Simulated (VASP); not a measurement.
Output of a VASP run:

**OSZICAR**
```
...
DAV:   4    -0.205904642753E+02    0.48616E-05   -0.41005E-05  3456   0.593E-02    0.111E-02
DAV:   5    -0.205904644808E+02   -0.20547E-06   -0.39646E-06  3040   0.169E-02
   6 F= -.15246887E+02 E0= -.15246754E+02  d E =-.421546E-01
       N       E                     dE             d eps       ncg     rms          rms(c)
DAV:   1    -0.205762806495E+02    0.14184E-01   -0.16728E-01  2936   0.536E+00    0.554E-01
DAV:   2    -0.205753472074E+02    0.93344E-03   -0.73019E-02  3328   0.249E+00    0.377E-01
DAV:   3    -0.205728423178E+02    0.25049E-02   -0.22018E-02  3544   0.110E+00    0.156E-01
DAV:   4    -0.205724898352E+02    0.35248E-03   -0.23666E-03  4048   0.463E-01    0.679E-02
DAV:   5    -0.205724989929E+02   -0.91577E-05   -0.12381E-04  2936   0.121E-01    0.397E-02
DAV:   6    -0.205725090179E+02   -0.10025E-04   -0.12608E-05  3840   0.324E-02    0.230E-02
DAV:   7    -0.205725169491E+02   -0.79311E-05   -0.17118E-05  3840   0.357E-02    0.901E-03
DAV:   8    -0.205725170290E+02   -0.79930E-07   -0.10486E-06  1832   0.780E-03
   7 F= -.15247496E+02 E0= -.15247402E+02  d E =-.609213E-03
       N       E                     dE             d eps       ncg     rms          rms(c)
DAV:   1    -0.205738749432E+02   -0.13580E-02   -0.87024E-04  2936   0.386E-01    0.401E-02
DAV:   2    -0.205738703834E+02    0.45599E-05   -0.39155E-04  3360   0.182E-01    0.274E-02
DAV:   3    -0.205738570999E+02    0.13283E-04   -0.11536E-04  3560   0.798E-02    0.111E-02
DAV:   4    -0.205738554934E+02    0.16066E-05   -0.11652E-05  4040   0.320E-02    0.476E-03
DAV:   5    -0.205738553465E+02    0.14689E-06   -0.55596E-07  1464   0.839E-03
   8 F= -.15247501E+02 E0= -.15247404E+02  d E =-.614164E-03
       N       E                     dE             d eps       ncg     rms          rms(c)
DAV:   1    -0.205922326837E+02   -0.18377E-01   -0.10276E-01  2864   0.412E+00    0.430E-01
DAV:   2    -0.205909860275E+02    0.12467E-02   -0.91984E-03  2720   0.114E+00    0.170E-01
DAV:   3    -0.205905698172E+02    0.41621E-03   -0.37352E-03  3336   0.350E-01    0.993E-02
DAV:   4    -0.205904713704E+02    0.98447E-04   -0.15329E-03  3912   0.341E-01    0.531E-02
DAV:   5    -0.205904798806E+02   -0.85102E-05   -0.74801E-05  3216   0.879E-02    0.307E-02
DAV:   6    -0.205904946772E+02   -0.14797E-04   -0.41407E-05  4384   0.449E-02    0.119E-02
DAV:   7    -0.205904965411E+02   -0.18639E-05   -0.72319E-06  3000   0.174E-02    0.409E-03
DAV:   8    -0.205904964894E+02    0.51724E-07   -0.86282E-07  1512   0.814E-03
   9 F= -.15247485E+02 E0= -.15247425E+02  d E =0.152228E-04
       N       E                     dE             d eps       ncg     rms          rms(c)
DAV:   1    -0.205825344018E+02    0.79621E-02   -0.27334E-02  2856   0.212E+00    0.224E-01
DAV:   2    -0.205821944559E+02    0.33995E-03   -0.24365E-03  2720   0.585E-01    0.885E-02
DAV:   3    -0.205820810294E+02    0.11343E-03   -0.98119E-04  3344   0.179E-01    0.514E-02
DAV:   4    -0.205820566448E+02    0.24385E-04   -0.40344E-04  3912   0.175E-01    0.271E-02
DAV:   5    -0.205820601775E+02   -0.35327E-05   -0.20252E-05  3208   0.457E-02    0.155E-02
DAV:   6    -0.205820660564E+02   -0.58789E-05   -0.10687E-05  4392   0.225E-02    0.611E-03
DAV:   7    -0.205820673511E+02   -0.12948E-05   -0.17659E-06  2136   0.894E-03    0.196E-03
DAV:   8    -0.205820675043E+02   -0.15317E-06   -0.30230E-07  1376   0.441E-03
  10 F= -.15247643E+02 E0= -.15247564E+02  d E =-.141969E-03
```

**OUTCAR**
```
------------------------ aborting loop because EDIFF is reached ----------------------------------------
  FORCE on cell =-STRESS in cart. coord.  units (eV):
  Direction    XX          YY          ZZ          XY          YZ          ZX
  --------------------------------------------------------------------------------------
  Total        5.3381223      5.3381271      5.3319396      0.0000000     -0.0000000      0.0000000
  in kB      200.1386249    200.1388050    199.9068217      0.0000000     -0.0000000      0.0000000
  external PRESSURE =       0.0614172 kB  Pullay stress =     200.0000000 kB
  volume of cell :       42.73
      direct lattice vectors                 reciprocal lattice vectors
     1.563964748 -2.708867623  0.000000000     0.319700301 -0.184578972  0.000000000
     1.563964748  2.708867623 -0.000000000     0.319700301  0.184578972  0.000000000
    -0.000000000 -0.000000000  5.043400419    -0.000000000  0.000000000  0.198278922
  FREE ENERGIE OF THE ION-ELECTRON SYSTEM (eV)
  ---------------------------------------------------
  free  energy   TOTEN  =       -20.5820675043 eV

  energy  without entropy=      -20.5818307178  energy(sigma->0) =      -20.58198858
  enthalpy is  TOTEN    =       -15.2476426542 eV   P V=        5.3344248501

 reached required accuracy - stopping structural energy minimisation
```
(Selected blocks of OUTCAR.)

File POSCAR:
```
TiS2
1
    1.6119583205    -2.7919944296     0.0000000000
    1.6119583205     2.7919944296     0.0000000000
    0.0000000000     0.0000000000     5.1774116352
Ti S
1 2
Direct
  0.0000000000   0.0000000000   0.0000000000
  0.3333330000   0.6666670000   0.2799020218
  0.6666670000   0.3333330000   0.7200979782
```

**Question.** Reconstruct the remaining input files.

**Answer.** Several could match; the one computed here: the input of the run itself, PBEsol GGA, plane waves, VASP's PBE PAW potentials (set 64).

### KPOINTS
```
Automatic mesh
0
Gamma
11 11 6
0 0 0
```

### INCAR
```
SYSTEM = TiS2
PREC = Accurate
ENCUT = 500
EDIFF = 1E-6
NELM = 100
ALGO = Normal
LREAL = .FALSE.
LASPH = .TRUE.
ISMEAR = 1
SIGMA = 0.1
GGA = PS
LMAXMIX = 4
LWAVE = .FALSE.
LCHARG = .FALSE.
IBRION = 2
ISIF = 3
NSW = 40
EDIFFG = -0.02
PSTRESS = 200
```

POTCAR, in this order: Ti_sv S (PBE.64 set). Program: vasp_std.

Energy and stress use the plane-wave basis of the starting cell. Without a dispersion term in the relaxation, distances and binding between the weakly bound layers, chains or molecules are unreliable, and so is what depends on them.

The compound is TiS2 in the 1T layered structure. This run relaxes it under an external pressure of 20 GPa. Symmetry was kept, so distortions that lower it aren't found.
